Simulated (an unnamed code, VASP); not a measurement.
**SnSe in two plane-wave programs**

Wanted: the spread between two codes on one cell, functional and k mesh. The cell is generated by rule, not measured, and may not be a known phase. The cell is taken from a series of runs on this material, whose earlier steps may have relaxed or scaled it; both programs get it as it stands.

Main program and level: unnamed code; plane waves, with VASP 6.6.1 beside it; single point at PBEsol.

The structure was built from a prototype and need not be the compound's stable phase.

### Step 1. The structure

It takes space group I-42m (No. 121, tetragonal). Conventional cell: a = 6.659 Å, b = 6.659 Å, c = 13.319 Å, α = 90.00°, β = 90.00°, γ = 90.00°. Sn has 4 Se at 2.78 to 3.02 Å nearest. Nearest to Se lie 4 Sn at 2.88 Å. Se has 4 Sn at 2.78 to 3.02 Å nearest. Farther neighbours and most contacts between anions are not listed.

### Step 2. VASP: single point, PBEsol

A single point gives forces, pressure and levels at one fixed geometry, so differences don't come from the geometry; what else differs is listed under the comparison.

Lines of VASP's logs that name or quote its potential files are left out.

File INCAR:

```
SYSTEM = SnSe
PREC = Accurate
ENCUT = 500
EDIFF = 1E-06
NELM = 120
ISMEAR = 1
SIGMA = 0.15
LREAL = .FALSE.
ALGO = Normal
GGA = PS
NBANDS = 49
LORBIT = 11
LWAVE = .FALSE.
LCHARG = .FALSE.
ISIF = 2
LASPH = .TRUE.
GGA_COMPAT = .FALSE.
KPAR = 2
```

File POSCAR:

```
SnSe
1.0
    0.0000000000      0.0000000000     -6.6592634289
    6.6592634289      0.0000000000      0.0000000000
    3.3296317145     -6.6592634289     -3.3296317145
Sn Se
4 4
Direct
    0.5089004654      0.4910995346      0.0000000000
    0.9910995346      0.0089004654      0.0000000000
    0.2589004654      0.7589004654      0.5000000000
    0.7410995346      0.2410995346      0.5000000000
    0.6250000000      0.6250000000      0.2500000000
    0.1250000000      0.1250000000      0.2500000000
    0.3509733187      0.8509733187      0.7980533626
    0.8990266813      0.3990266813      0.7019466374
```

File KPOINTS:

```
Automatic mesh
0
Gamma
6 6 6
0 0 0
```

PAW data sets: Sn_d and Se (PBE family, release 64).

Launch:

```console
$ mpirun -np 2 vasp_std
```

Numbers of over 12 decimals in the logs are rounded to 6 here.

The program printed:

```text
[banner, memory and clock lines left out]
running    2 mpi-ranks, on    1 nodes
 distrk:  each k-point on    1 cores,    2 groups
 distr:  one band on    1 cores,    1 groups

 POSCAR found type information on POSCAR SnSe
 POSCAR found :  2 types and       8 ions
|                                                                             |
|               ----> ADVICE to this user running VASP <----                  |
|                                                                             |
|     You enforced a specific xc type in the INCAR file but a different       |
|     [... a line on the potential file left out ...]
|     I HOPE YOU KNOW WHAT YOU ARE DOING!                                     |
|                                                                             |

 LDA part: xc-table for (Slater+PW92), standard interpolation
 POSCAR, INCAR and KPOINTS ok, starting setup
 FFT: planning ... GRIDC
 FFT: planning ... GRID_SOFT
 FFT: planning ... GRID
 WAVECAR not read
 entering main loop
       N       E                     dE             d eps       ncg     rms          rms(c)
DAV:   1     0.804318915711E+03    0.80432E+03   -0.35235E+04  3013   0.180E+03
DAV:   2     0.104310401089E+03   -0.70001E+03   -0.68091E+03  2956   0.499E+02
DAV:   3    -0.245481546515E+02   -0.12886E+03   -0.12244E+03  3578   0.191E+02
DAV:   4    -0.341692143169E+02   -0.96211E+01   -0.94236E+01  3428   0.512E+01
DAV:   5    -0.345441549640E+02   -0.37494E+00   -0.37375E+00  4147   0.101E+01    0.673E+00
DAV:   6    -0.333696128212E+02    0.11745E+01   -0.24815E+00  3958   0.653E+00    0.420E+00
DAV:   7    -0.333555332259E+02    0.14080E-01   -0.60133E-01  3799   0.214E+00    0.192E+00
DAV:   8    -0.333541193846E+02    0.14138E-02   -0.68232E-02  4095   0.157E+00    0.344E-01
DAV:   9    -0.333525582910E+02    0.15611E-02   -0.19180E-02  3839   0.670E-01    0.126E-01
DAV:  10    -0.333533892303E+02   -0.83094E-03   -0.20099E-03  3391   0.192E-01    0.499E-02
DAV:  11    -0.333536963991E+02   -0.30717E-03   -0.47008E-04  3735   0.773E-02    0.149E-02
DAV:  12    -0.333537247443E+02   -0.28345E-04   -0.92146E-05  3798   0.403E-02    0.920E-03
DAV:  13    -0.333537257754E+02   -0.10311E-05   -0.23284E-05  3967   0.249E-02    0.304E-03
DAV:  14    -0.333537264277E+02   -0.65239E-06   -0.30664E-06  2656   0.933E-03
   1 F= -.33353726E+02 E0= -.33354879E+02  d E =0.345809E-02
```

OUTCAR, selected parts (step 2):

```text
ion  position               nearest neighbor table
   1  0.509  0.491  0.000-   7 2.78   6 2.88   5 2.88   8 3.02
   2  0.991  0.009  0.000-   7 2.78   5 2.88   6 2.88   8 3.02
   3  0.259  0.759  0.500-   8 2.78   6 2.88   5 2.88   7 3.02
   4  0.741  0.241  0.500-   8 2.78   6 2.88   5 2.88   7 3.02
   5  0.625  0.625  0.250-   2 2.88   4 2.88   3 2.88   1 2.88
   6  0.125  0.125  0.250-   1 2.88   4 2.88   3 2.88   2 2.88
   7  0.351  0.851  0.798-   2 2.78   1 2.78   4 3.02   3 3.02
   8  0.899  0.399  0.702-   3 2.78   4 2.78   1 3.02   2 3.02

  LATTYP: Found a body centered tetragonal cell.
 ALAT       =     6.6592634289
 C/A-ratio  =     2.0000000000

 Subroutine GETGRP returns: Found  8 space group operations
 (whereof  2 operations were pure point group operations)

The static configuration has the point symmetry C_1h.
 The point group associated with its full space group is D_2d.

 Found     30 irreducible k-points:

   k-points           NKPTS =     30   k-points in BZ     NKDIM =     30   number of bands    NBANDS=     49

   dimension x,y,z NGX =    50 NGY =   50 NGZ =   60
   dimension x,y,z NGXF=   100 NGYF=  100 NGZF=  120

   ENCUT  =  500.0 eV  36.75 Ry    6.06 a.u.  12.14 12.14 14.87*2*pi/ulx,y,z

   NELECT =      80.0000    total number of electrons

 k-points in reciprocal lattice and weights: Automatic mesh
   0.00000000  0.00000000  0.00000000       0.005
   0.16666667  0.00000000  0.00000000       0.037
   0.33333333  0.00000000  0.00000000       0.037
   0.50000000  0.00000000  0.00000000       0.019
   0.16666667  0.16666667  0.00000000       0.037
   0.33333333  0.16666667  0.00000000       0.074
   0.50000000  0.16666667  0.00000000       0.074
  -0.33333333  0.16666667 -0.00000000       0.074
  -0.16666667  0.16666667  0.00000000       0.019
[...]
-0.16666667 -0.16666667  0.33333333       0.019
   0.00000000  0.00000000  0.50000000       0.005

 average (electrostatic) potential at core
       1-104.0005       2-104.0005       3-104.0005       4-104.0005       5 -55.1318
       6 -55.1318       7 -55.0662       8 -55.0662

 E-fermi :   3.0127

 k-point     1 :       0.0000    0.0000    0.0000
  band No.  band energies     occupation
    ...
     37       0.7986      2.00000
     38       2.3993      2.00000
     39       2.9171      1.87170
     40       3.0574      0.51902
     41       3.0574      0.51902
     42       4.4940     -0.00000
     43       4.6372     -0.00000
     44       4.6949     -0.00000
     45       4.7279     -0.00000
     46       4.7279     -0.00000
    ...

 k-point     2 :       0.1667    0.0000    0.0000
  band No.  band energies     occupation
    ...
     36       0.7091      2.00000
     37       1.0186      2.00000
     38       2.5463      2.00010
     39       2.7782      2.04956
     40       2.8545      2.05975
     41       3.1957     -0.07091
     42       4.3468     -0.00000
     43       4.4802     -0.00000
     44       4.6498     -0.00000
     45       4.7848     -0.00000
    ...

 k-point     3 :       0.3333    0.0000    0.0000
  band No.  band energies     occupation
    ...
     36       0.4909      2.00000
     37       1.4817      2.00000
     38       2.4222      2.00000
     39       2.4737      2.00000
     40       2.7672      2.04277
     41       3.9252     -0.00000
     42       4.0553     -0.00000
     43       4.3264     -0.00000
     44       4.9020     -0.00000
     45       5.1698     -0.00000
    ...

  Total       -0.7117323     -0.1072249     -0.7117323      0.0000000     -0.0000000      0.0000000
  in kB       -3.8614343     -0.5817383     -3.8614343      0.0000000     -0.0000000      0.0000000
  external PRESSURE =      -2.7682023 kB  Pullay stress =       0.0000000 kB

  energy-cutoff  :      500.00
  volume of cell :      295.31
      direct lattice vectors                 reciprocal lattice vectors
     0.000000000  0.000000000 -6.659263429     0.000000000  0.075083379 -0.150166758
     6.659263429  0.000000000  0.000000000     0.150166758  0.075083379  0.000000000
     3.329631715 -6.659263429 -3.329631715     0.000000000 -0.150166758  0.000000000

 POSITION                                       TOTAL-FORCE (eV/Angst)
 -----------------------------------------------------------------------------------
      3.27036      0.00000     -3.38890        -0.055732     -0.070515     -0.055732
      0.05927      0.00000     -6.59999         0.055732     -0.070515      0.055732
      6.71853     -3.32963     -3.38890         0.055732      0.070515     -0.055732
      3.27036     -3.32963     -6.59999        -0.055732      0.070515      0.055732
      4.99445     -1.66482     -4.99445        -0.000000      0.000000      0.000000
      1.66482     -1.66482     -1.66482        -0.000000      0.000000      0.000000
      8.32408     -5.31445     -4.99445         0.000000     -0.166625     -0.000000
      4.99445     -4.67445     -8.32408        -0.000000      0.166625      0.000000
 -----------------------------------------------------------------------------------
    total drift:                                0.000005     -0.000001     -0.000005

  FREE ENERGIE OF THE ION-ELECTRON SYSTEM (eV)
  ---------------------------------------------------
  free  energy   TOTEN  =       -33.3537264277 eV

  energy  without entropy=      -33.3571845214  energy(sigma->0) =      -33.35487913

 total charge
# of ion       s       p       d       tot
------------------------------------------
    1        1.393   0.698   9.974  12.066
    2        1.393   0.698   9.974  12.066
    3        1.393   0.698   9.974  12.066
    4        1.393   0.698   9.974  12.066
    5        1.488   2.284   0.019   3.791
    6        1.488   2.284   0.019   3.791
    7        1.488   2.288   0.019   3.794
    8        1.488   2.288   0.019   3.794
--------------------------------------------------
tot         11.525  11.936  39.972  63.433

[... 3 further parts left out ...]
```

The PAW data sets were made with PBE, which is usual practice but a small mismatch for other functionals.

### Step 3. The unnamed code: single point, PBEsol

The unnamed code runs on its default PAW (the set named soft_2) files.

The same cell, functional, mesh and smearing now go to the unnamed code, which takes its cutoff from its data sets.

File input.yaml:

```yaml
crystal:
  lattice:
    - [0.0, 0.0, -6.6592634289]
    - [6.6592634289, 0.0, 0.0]
    - [3.3296317145, -6.6592634289, -3.3296317145]
  atoms:
    - { symbol: Sn, position: [0.5089004654, 0.4910995346, 0.0] }
    - { symbol: Sn, position: [-0.0089004654, 0.0089004654, 0.0] }
    - { symbol: Sn, position: [0.2589004654, 0.7589004654, 0.5] }
    - { symbol: Sn, position: [0.7410995346, 0.2410995346, 0.5] }
    - { symbol: Se, position: [0.625, 0.625, 0.25] }
    - { symbol: Se, position: [0.125, 0.125, 0.25] }
    - { symbol: Se, position: [0.3509733187, 0.8509733187, 0.7980533626] }
    - { symbol: Se, position: [0.8990266813, 0.3990266813, 0.7019466374] }
kpoints:
  mp_grid: { grid: [6, 6, 6] }
hamiltonian:
  xc: pbesol
scf:
  occupations: { method: methfessel_paxton, width: 0.15 }
output:
  forces: true
  stress: true
  eigenvalues: true
  write_density: true
  write_potential: true
  elf: true
  volumetric_format: npy
```

Launch:

```console
$ dft run input.yaml --threads 4 --pin off --max-ram 7168MiB --backend cpu --events-out ev --progress --plain --runs-dir out
```

The program printed:

```text
Engine: dft, aarch64-unknown-linux-gnu
Pseudopotentials: kind: paw
Pseudopotential: Sn, paw, valence charge 14, recommended cutoff 420 eV (normal), Sn.paw
Pseudopotential: Se, paw, valence charge 16, recommended cutoff 420 eV (normal), Se.paw
Functional definition: PBEsol
  exchange = pbesol_x
  correlation = pbesol_c
Crystal: 8 atoms, lattice volume = 295.310 Å³
Basis set: ecut = 420 eV, 5783 PW (Γ), exchange–correlation on 90×90×120 points (8 copies of the dense FFT grid, shifted against one another)
Bands: 72, of which v1, the nominal top of the filled ones, is band 60 counted from 1 (59 counted from 0)
Symmetry: 8 space group operations
Space group: I-42m (ITA 121), of the structure as read, at distance tolerance 6.7e-5 Å
k-points: 30 of 216 (time reversal used)
Non-local potential: Sn, projectors of the file, l = 0: 2, l = 1: 2, l = 2: 2, l = 3: 2
Non-local potential: Se, projectors of the file, l = 0: 2, l = 1: 2, l = 2: 3, l = 3: 1
PAW form: soft (Blöchl's): semilocal exchange-correlation on the pseudo side does not see the compensation charge
PAW frozen core: Sn, regenerated for the run's functional, and the local potential with it (the file was generated under x = pbe(κ = 0.804, μ = 0.219515), c = pbe(β = 0.066725))
PAW frozen core: Se, regenerated for the run's functional, and the local potential with it (the file was generated under x = pbe(κ = 0.804, μ = 0.219515), c = pbe(β = 0.066725))
PAW one-centre angular grid: Sn, 590 points (default); XC on 64 Gauss nodes
PAW one-centre angular grid: Se, 590 points (default); XC on 64 Gauss nodes
Initial density: superposition of atomic densities (neutral atoms: chi_scale 0, normalization atom), corrected by the library's trained network
Initial wavefunctions: pseudopotential atomic-orbital guess
Functional: x = pbesol(κ = 0.804, μ = 0.123457), c = pbesol(β = 0.046)
SCF iter   1: F=—  HF=-45496.864557 eV  |F-HF|=—  |Δ(HF+E_count)|=         —  Δρ=1.61e-3  dr2=5.97e-3  ethr=1.77e-3  ⟨swp⟩=6.4  Hψ=7920  notcnv=0
preconditioner: auto → none  [metal: Δε(μ)=0.053 eV  Ē_g=7.960 eV  σ=0.150 eV  W_gap=0.29  n_scr=68 (ndim 8)  ℏωp=13.7 eV  f_vac=0.181  D(μ)=0.86/eV (n_scr^D=0)  sad-step TF]
SCF iter   2: F=—  HF=-45496.859904 eV  |F-HF|=—  |Δ(HF+E_count)|=   4.65e-3  S|Δr|=    0.00e0  Δρ=1.07e-3  dr2=3.57e-3  ethr=4.97e-6  ⟨swp⟩=2.0  Hψ=4293  notcnv=0
SCF iter   3: F=—  HF=-45496.862433 eV  |F-HF|=—  |Δ(HF+E_count)|=   2.53e-3  S|Δr|=    0.00e0  Δρ=9.30e-4  dr2=5.09e-3  ethr=2.97e-6  ⟨swp⟩=2.1  Hψ=3226  notcnv=0
SCF iter   4: F=—  HF=-45496.860717 eV  |F-HF|=—  |Δ(HF+E_count)|=   1.72e-3  S|Δr|=    0.00e0  Δρ=1.61e-4  dr2=1.08e-4  ethr=2.97e-6  ⟨swp⟩=3.0  Hψ=3865  notcnv=0
SCF iter   5: F=—  HF=-45496.860898 eV  |F-HF|=—  |Δ(HF+E_count)|=   1.81e-4  S|Δr|=    0.00e0  Δρ=1.83e-4  dr2=8.51e-5  ethr=9.01e-8  ⟨swp⟩=2.0  Hψ=3221  notcnv=0
SCF iter   6: F=—  HF=-45496.860814 eV  |F-HF|=—  |Δ(HF+E_count)|=   8.40e-5  S|Δr|=    0.00e0  Δρ=4.69e-5  dr2=1.02e-5  ethr=7.09e-8  ⟨swp⟩=2.0  Hψ=3219  notcnv=0
SCF iter   7: F=—  HF=-45496.860812 eV  |F-HF|=—  |Δ(HF+E_count)|=   2.22e-6  S|Δr|=    0.00e0  Δρ=1.93e-5  dr2=2.99e-6  ethr=8.48e-9  ⟨swp⟩=2.0  Hψ=3229  notcnv=0
SCF iter   8: F=—  HF=-45496.860812 eV  |F-HF|=—  |Δ(HF+E_count)|=   1.57e-7  S|Δr|=    0.00e0  Δρ=9.78e-6  dr2=4.55e-7  ethr=2.49e-9  ⟨swp⟩=2.0  Hψ=3221  notcnv=0
SCF iter   9: F=-45496.860812 eV  HF=-45496.860812 eV  |F-HF|=7.40e-8  |Δ(HF+E_count)|=   6.30e-8  S|Δr|=    0.00e0  Δρ=5.18e-6  dr2=8.13e-8  ethr=8.33e-11  ⟨swp⟩=12.3  Hψ=14985  notcnv=0
SCF 1 converged in 9 iterations: F = -45496.860812 eV  dr2 = 8.13e-8
  greatest PAW one-centre occupation: 1.000 electrons in one spin orbital (limit 2), on the Se atom at site 7 (counted from 0), in its partial waves of l = 2
SCF converged after 9 iterations
Stability not checked: this state was not tested for a lower state beside it, because cold or Methfessel-Paxton smearing, or corrected tetrahedra, fill the levels in a way that the test cannot read (fill_not_monotonic; see scf.lower_state_search)
Free energy (F): -45496.860812 eV
Harris-Foulkes:  -45496.860812 eV  (|F-HF|=7.40e-8)
Internal energy: -45496.864260 eV  (E = F + TS)
E sigma→0 (E₀):  -45496.861674 eV
Entropy (-TS):   0.003448 eV (0.431 meV/atom)
Fermi energy:    5.588253 eV
--- Per-component energies (eV) ---
  E_band       = -2315.927605
  E_kinetic    = 1212.231978
  E_local      = -16376.823756  (includes V_loc(G=0)·N_el)
  E_nonlocal   = -2495.580746
  E_hartree    = 8321.073591
  E_xc         = -1930.221719
  E_vxc        = -777.670787  (∫ρ·V_xc dr)
  E_paw        = -23714.646837  (= ΣΔE_a)
  E_vpaw       = -520.210894  (= ΣTr[D̂ρ^β])
  E_aug_tail   = -0.002394  (compensation charges beyond the density's cutoff)
  E_ewald      = -10518.067536
  E_core_change = 5.173161  (= ΣΔE_core)
  E_smearing   = 0.003448  (= −TS)
  E_closure    = -0.000000  (closes the sum)
  Σ components = -45496.860812   (vs F -45496.860812, Δ=0.00e0)
--- Forces (eV/Å), atoms counted from 1 ---
  atom   1  Sn    -0.04874125    -0.07266300    -0.04874125
  atom   2  Sn     0.04874125    -0.07266300     0.04874125
  atom   3  Sn     0.04874125     0.07266300    -0.04874125
  atom   4  Sn    -0.04874125     0.07266300     0.04874125
  atom   5  Se    -0.00000000     0.00000000     0.00000000
  atom   6  Se    -0.00000000     0.00000000    -0.00000000
  atom   7  Se     0.00000000    -0.17517714    -0.00000000
  atom   8  Se    -0.00000000     0.17517714     0.00000000
  max |Σ_I F_I| component: 8.33e-17 eV/Å
--- Stress (GPa, compression-positive) ---
       -0.407816      -0.000000       0.000000
       -0.000000      -0.065153       0.000000
        0.000000       0.000000      -0.407816
  P = ⅓ Tr σ = -0.2936 GPa (-2.936 kbar)
--- Band table (eV; the first three rows and the last of 30) ---
  k-point 0: bands = [... 56 lower, 3.3752, 4.9760, 5.4949, 5.6310, 5.6310, 7.0748, 7.2142, 7.2724, ... 8 higher]
  k-point 1: bands = [... 56 lower, 3.6183, 4.9511, 5.4717, 5.4717, 5.5348, 6.5244, 6.6139, 6.8953, ... 8 higher]
  k-point 2: bands = [... 56 lower, 4.1211, 4.8300, 5.1427, 5.1427, 5.6283, 5.8398, 6.1168, 6.4497, ... 8 higher]
  k-point 29: bands = [... 56 lower, 3.8771, 3.9107, 4.4557, 4.4696, 7.4150, 7.4562, 7.6028, 7.7936, ... 8 higher]
```

Wall time 17 s (4 threads of Arm Neoverse V2, shared host).

The run ends at a pressure of -0.29 GPa, with forces up to 0.18 eV/Å.

### Step 4. Side by side

Known differences besides the PAW data sets themselves: the data sets differ in valence electrons: 120 a cell in the unnamed code, 80 in VASP; the data sets hold 120 valence electrons in the unnamed code (default PAW (the set named soft_2) files) and 80 in VASP; the cutoff is 420 eV in the unnamed code and 500 eV in VASP; the unnamed code makes its cores anew for this functional, VASP keeps those of its PBE data sets. Total energies have different zeros and are not compared.

The two programs side by side:

```
      quantity  unnamed  VASP  difference
pressure (GPa)   -0.29  -0.28       -0.02
```

Forces (eV/Å; atoms numbered as in POSCAR):

```
atom         unnamed x, y, z            VASP x, y, z
 Sn1  -0.049, -0.073, -0.049  -0.056, -0.071, -0.056
 Sn2    0.049, -0.073, 0.049    0.056, -0.071, 0.056
 Sn3    0.049, 0.073, -0.049    0.056, 0.071, -0.056
 Sn4    -0.049, 0.073, 0.049    -0.056, 0.071, 0.056
 Se5     0.000, 0.000, 0.000     0.000, 0.000, 0.000
 Se6     0.000, 0.000, 0.000     0.000, 0.000, 0.000
 Se7    0.000, -0.175, 0.000    0.000, -0.167, 0.000
 Se8     0.000, 0.175, 0.000     0.000, 0.167, 0.000
```

The forces differ by 4.8 meV/Å r.m.s., which is 7.4 % of the r.m.s. force of 0.06 eV/Å (both taken over all components).

[end of part 1 of 2]

[Lines on the potential files, build, host, timing and source positions are cut from VASP's logs without a mark.]

[Logs are printed without paths, hosts, clocks, repeated set-up lines and the standing remarks that a program may print on its own settings, such as how far it seeks lower states.]

[Hosts, paths, dates, database ids (printed as entryN), source tags and the programs' standing remarks are cut or masked in the printed files.]
